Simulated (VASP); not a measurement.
Set up this calculation in VASP 6.6.1, as the native input.

- Task: work function
- Functional: PBE
- Potentials or basis: VASP PAW PBE potentials, release 64 (Si, I)
- Cutoff: 520 eV
- k mesh: 8 × 8 × 1
- Occupations: gaussian, width 0.03 eV
- Spin: no spin polarisation
- Dipole correction: yes
- Further INCAR settings: ALGO = Fast; EDIFF = 1e-07

The structure of Si5I lies in POSCAR:

```
Si5I                                    
1.0
    3.8668983000      0.0000000000      0.0000000000
   -1.9334491000      3.3488322000      0.0000000000
    0.0000000000      0.0000000000     32.3385258000
  Si              I             
    10     2
Direct
     0.0000000000000000    0.0000000000000000    0.2928480495400503
     0.6666669999999968    0.3333330000000032    0.3166661474817000
     0.6666669999999968    0.3333330000000032    0.3900202029524030
     0.3333330000000032    0.6666669999999968    0.4145300089285795
     0.3333330000000032    0.6666669999999968    0.4878019924348920
     1.0000000000000000    0.0000000000000000    0.5122011175651096
     1.0000000000000000    0.0000000000000000    0.5854699910714205
     0.6666669999999968    0.3333330000000032    0.6099797970475971
     0.6666669999999968    0.3333330000000032    0.6833338525182999
     0.3333330000000032    0.6666669999999968    0.7071519504599495
     0.3333330000000032    0.6666669999999968    0.7833564806993890
     0.0000000000000000    1.0000000000000000    0.2166435193006111
```

The cell was built by a generator and needn't be a form met in nature.

One way to write it, as run:

INCAR

```
SYSTEM = Si5I
PREC = Accurate ; ENCUT = 520
EDIFF = 1E-7 ; ISMEAR = 0
SIGMA = 0.03 ; LREAL = .FALSE.
LASPH = .TRUE. ; NELM = 60
ALGO = Fast ; ISIF = 2
LWAVE = .FALSE. ; LCHARG = .TRUE.
LDIPOL = .TRUE. ; IDIPOL = 3
DIPOL = 0.5 0.5 0.500 ; GGA = PE
LVHAR = .TRUE. ; LVACPOTAV = .TRUE.
KPAR = 8
```

KPOINTS

```
Automatic mesh
0
G
  8 8 1
  0 0 0
```

Potentials or basis: VASP PAW PBE potentials, release 64 (Si, I).

The run is started by

```sh
$ cat potpaw_PBE.64/Si/POTCAR potpaw_PBE.64/I/POTCAR > POTCAR
$ mpirun -np 8 vasp_std > vasp.out
```

It gave:

```yaml
Largest_force: 0.010 eV/Å
Band_gap_on_the_k_mesh: 0.40 eV, indirect (least direct gap 1.08 eV)
Ionisation_potential_of_the_upper_face: 4.50 eV
```

Caveat: spin-orbit coupling is left out, which moves the levels of the heavy elements.

Run time: 2.7 min on 8 MPI ranks on Intel(R) Xeon(R) Platinum 8488C (Sapphire Rapids), on a shared host, peak memory 0.56 GiB a rank.
